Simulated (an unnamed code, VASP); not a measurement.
Given: the input of a run of the unnamed code on Ti2O.

input.yaml

```yaml
crystal:
  lattice:
    - [2.8598036858, 0.0, 0.0]
    - [-1.4299018429, 2.4766626417, 0.0]
    - [0.0, 0.0, 4.6167893304]
  atoms:
    - { symbol: Ti, position: [0.3333333333, 0.6666666667, 0.72126] }
    - { symbol: Ti, position: [0.6666666667, 0.3333333333, 0.27874] }
    - { symbol: O, position: [0.0, 0.0, 0.0] }
hamiltonian:
  xc: pbesol
  pseudopotentials: { kind: paw }
kpoints:
  mp_grid: { grid: [10, 10, 6] }
scf:
  occupations: { method: fermi_dirac, width: 0.05 }
output:
  forces: true
  stress: true
  eigenvalues: true
```

Potentials or basis: unnamed-code PAW.

Command:

```console
$ dft run input.yaml --threads 1 --pin off --max-ram 3584MiB --backend cpu --events-out ev --progress --plain --runs-dir out
```

Q: Set up the same calculation for VASP 6.6.1. Potentials there: VASP PAW PBE potentials, release 64 (Ti_sv, O).

A: As run (the cutoff follows the program's own potentials):

The input INCAR:

```
SYSTEM = Ti2O
ALGO = Normal
EDIFF = 1E-7
ENCUT = 520
GGA = PS
ISIF = 2
ISMEAR = -1
LASPH = .TRUE.
LCHARG = .FALSE.
LREAL = .FALSE.
LWAVE = .FALSE.
NBANDS = 22
NELM = 80
PREC = Accurate
SIGMA = 0.05
```

The input KPOINTS:

```
k-points
0
G
  10 10 6
  0 0 0
```

Contents of POSCAR:

```
Ti2O
1.0
    2.8598036858      0.0000000000      0.0000000000
   -1.4299018429      2.4766626417      0.0000000000
    0.0000000000      0.0000000000      4.6167893304
Ti O
2 1
Direct
    0.3333333333      0.6666666667      0.7212600000
    0.6666666667      0.3333333333      0.2787400000
    0.0000000000      0.0000000000      0.0000000000
```

Potentials or basis: VASP PAW PBE potentials, release 64 (Ti_sv, O).

Command:

```console
$ cat potpaw_PBE.64/Ti_sv/POTCAR potpaw_PBE.64/O/POTCAR > POTCAR
$ mpirun -np 1 vasp_std > vasp.out
```

Both were run:

|  | VASP | unnamed code | unnamed code less VASP |
| --- | --- | --- | --- |
| gap on the k mesh at the Fermi level (eV) | none | none | - |
| pressure (GPa) | 19.9 | 19.7 | -0.22 |
| largest component of the traceless stress (GPa) | 4.24 | 4.21 | -0.025 |
| rms of the force components (eV/Å) | 0.617 | 0.646 | +0.0289 |

Atom by atom the forces differ by 0.029 eV/Å (rms over components). A gap of «none» marks a metal or a gap that the smearing closes.

Caveats: semilocal functionals often make such compounds metallic where correlation or magnetic order opens a gap, which also shifts bond lengths; the PAW data sets were made with another functional, which shifts forces and pressure a little (VASP); the pressure holds a Pulay correction of +0.4 GPa for the finite cutoff (unnamed code); the PAW data sets come from PBE, with cores solved anew for the run's functional, which leaves a small shift of forces and pressure (unnamed code); forces of over 1 eV/Å show positions far from the minimum, so gaps and moduli don't describe the material at rest (unnamed code).

How long it took:

|  | unnamed code | VASP |
| --- | --- | --- |
| wall time | 1.9 s | not given |
| run on | 1 thread | 1 core |
| processor | Intel Xeon at 2.3 GHz | Intel Xeon 6975P-C (Granite Rapids) |
| launch command | `dft run input.yaml --threads 1 --pin off --max-ram 3584MiB --backend cpu --events-out ev --progress --plain --runs-dir out` | `mpirun -np 1 vasp_std > vasp.out` |

Each run was timed once on a host shared with other jobs, which can slow it. A time includes anything else that the run computed. The unnamed code was a development build.
